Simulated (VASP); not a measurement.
VASP runs on Se (space group P3_121) share one base input (PBE GGA, plane waves, VASP's PBE PAW potentials (set 64)) and change the settings named in each case.

### POSCAR
```
Se
1
    4.5471650000     0.0000000000     0.0000000000
   -2.2735830000     3.9379610000     0.0000000000
    0.0000000000     0.0000000000     5.0256010000
Se
3
Direct
  0.2178900000   0.0000000000   0.3333330000
  0.0000000000   0.2178900000   0.6666670000
  0.7821100000   0.7821100000   0.0000000000
```

### INCAR
```
! general
SYSTEM   =  Se
PREC     =  Accurate
ENCUT    =  300   ! plane-wave cut-off (eV)
LREAL    =  F
LASPH    =  T

! electronic loop
EDIFF    =  1E-6   ! SCF stop (eV)
NELM     =  100
ALGO     =  Normal
LMAXMIX  =  4

! smearing
ISMEAR   =  0
SIGMA    =  0.01   ! width (eV)

! functional
GGA      =  PE   ! PBE

! ions
ISIF     =  2   ! forces and stress, cell fixed

! output
LWAVE    =  F
LCHARG   =  F
```

**KPOINTS**
```
kpoints
0
Gamma
7 7 6
```

POTCAR, in this order: Se (PBE.64 set). Program: vasp_std.

```tsv
change	E(σ→0) (eV/atom)	pressure (GPa)	largest force (eV/Å)
base run	-3.5031	0.15	0.033
GGA = PS	-3.8057	-1.99	0.092
GGA_COMPAT = .FALSE., LNONCOLLINEAR = .TRUE., LSORBIT = .TRUE., MAGMOM = 0.0 0.0 0.0 0.0 0.0 0.0 0.0 0.0 0.0, program vasp_ncl	-3.5259	0.23	0.048
KPOINTS 2×2×1 Γ-centred mesh	-3.8161	-1.99	1.590
```
 Energies of different potentials or functionals have different zeros.

The structure comes from a computed database's Se entry; how it stands against other phases isn't given here. The cell was not relaxed at this level, its lattice was scaled by up to 2.5 %.
